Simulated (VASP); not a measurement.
Input:

```
LiH
1.0
    0.00000     1.99919     1.99919
    1.99919     0.00000     1.99919
    1.99919     1.99919     0.00000
Li H
1 1
Cartesian
  0.00000   0.00000   0.00000
  1.79919   1.99919   1.99919
```

Calculation: PBE GGA, VASP's PBE PAW potentials (set 64) (plane waves; VASP 6.6.1). Run with 600 eV cut-off, 10×10×10 Γ-centred mesh, Gaussian smearing of 0.050 eV, potentials Li_sv H.

Q: Which forces act on the atoms, in eV/Å?

A: 
```tsv
atom	Fx	Fy	Fz
Li1	-0.298	0.000	0.000
H2	0.298	0.000	0.000
```

Q: Give the stress tensor in GPa (positive for a compressed cell).

A: 
```
 3.17   0.00   0.00
 0.00  -0.56   0.00
 0.00   0.00  -0.56
```
The pressure is its mean diagonal, 0.68 GPa.

The compound is LiH in the rock salt structure. This cell was strained or had an atom moved on purpose.
